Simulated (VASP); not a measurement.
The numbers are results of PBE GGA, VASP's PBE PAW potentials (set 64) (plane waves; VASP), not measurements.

The input files of a VASP run:

### INCAR
```
SYSTEM=AlB2
PREC=Accurate; ENCUT=400; LREAL=.False.
LASPH=.True.
EDIFF=1E-6; NELM=100; ALGO=Normal
ISMEAR=-1; SIGMA=0.05
GGA=PE
ISIF=2
LWAVE=.False.; LCHARG=.False.
```

POSCAR:
```
AlB2
1
    2.9893060000     0.0000000000     0.0000000000
   -1.4946530000     2.5888150000     0.0000000000
    0.0000000000     0.0000000000     3.2602560000
Al B
1 2
Direct
  0.0000000000   0.0000000000   0.0000000000
  0.6666670000   0.3333330000   0.5000000000
  0.3333330000   0.6666670000   0.5000000000
```

KPOINTS:
```
Automatic mesh
0
Gamma
5 5 4
0 0 0
```

POTCAR, in this order: Al B (PBE.64 set). Program: vasp_std.

Output of the run:

**OSZICAR**
```
       N       E                     dE             d eps       ncg     rms          rms(c)
DAV:   1    -0.104811189079E+00   -0.10481E+00   -0.33115E+03   256   0.695E+02
DAV:   2    -0.186456164617E+02   -0.18541E+02   -0.17844E+02   360   0.103E+02
DAV:   3    -0.188267526252E+02   -0.18114E+00   -0.18053E+00   304   0.123E+01
DAV:   4    -0.188271850088E+02   -0.43238E-03   -0.43224E-03   368   0.572E-01
DAV:   5    -0.188271853086E+02   -0.29983E-06   -0.29892E-06   320   0.111E-02    0.559E+00
DAV:   6    -0.174489538648E+02    0.13782E+01   -0.29484E+00   264   0.102E+01    0.262E+00
DAV:   7    -0.172464026813E+02    0.20255E+00   -0.97756E-01   288   0.586E+00    0.905E-01
DAV:   8    -0.172445266965E+02    0.18760E-02   -0.13384E-02   256   0.123E+00    0.277E-01
DAV:   9    -0.172443394531E+02    0.18724E-03   -0.65988E-04   328   0.213E-01    0.831E-02
DAV:  10    -0.172443480039E+02   -0.85508E-05   -0.12167E-05   312   0.391E-02    0.299E-02
DAV:  11    -0.172443495626E+02   -0.15587E-05   -0.16087E-06   296   0.128E-02    0.561E-03
DAV:  12    -0.172443495621E+02    0.46123E-09   -0.27671E-08   152   0.162E-03
   1 F= -.17244350E+02 E0= -.17240862E+02  d E =-.697468E-02
```

### OUTCAR
```
------------------------ aborting loop because EDIFF is reached ----------------------------------------
  FORCE on cell =-STRESS in cart. coord.  units (eV):
  Direction    XX          YY          ZZ          XY          YZ          ZX
  --------------------------------------------------------------------------------------
  Total        0.4648355      0.4648355      1.1246154      0.0000000      0.0000000      0.0000000
  in kB       29.5179872     29.5179887     71.4153417      0.0000000      0.0000000      0.0000000
  external PRESSURE =      43.4837725 kB  Pullay stress =       0.0000000 kB
  volume of cell :       25.23
      direct lattice vectors                 reciprocal lattice vectors
     2.989306000  0.000000000  0.000000000     0.334525806  0.193138560  0.000000000
    -1.494653000  2.588815000  0.000000000     0.000000000  0.386277119  0.000000000
     0.000000000  0.000000000  3.260256000     0.000000000  0.000000000  0.306724380
 POSITION                                       TOTAL-FORCE (eV/Angst)
 -----------------------------------------------------------------------------------
      0.00000      0.00000      0.00000         0.000000      0.000000      0.000000
      1.49465      0.86294      1.63013         0.000000      0.000000     -0.000000
     -0.00000      1.72588      1.63013        -0.000000     -0.000000      0.000000
 -----------------------------------------------------------------------------------
    total drift:                                0.000000     -0.000000      0.000000
  FREE ENERGIE OF THE ION-ELECTRON SYSTEM (eV)
  ---------------------------------------------------
  free  energy   TOTEN  =       -17.2443495621 eV

  energy  without entropy=      -17.2373748791  energy(sigma->0) =      -17.24086222
```
(Selected blocks of OUTCAR.)

At this cut-off the stress carries a Pulay error, which pulls relaxed volumes low.

The structure comes from a computed database's AlB2 entry; how it stands against other phases isn't given here. The cell was not relaxed at this level. The k-mesh is coarse (spacing up to 0.49 per Å, 2π included), so the numbers may not be converged in it. The run is one of a series of settings (KPOINTS 5×5×4 Γ-centred mesh against the base run), some of them coarse on purpose. The electron count is odd and the run is not spin-polarised, which forces a metal.
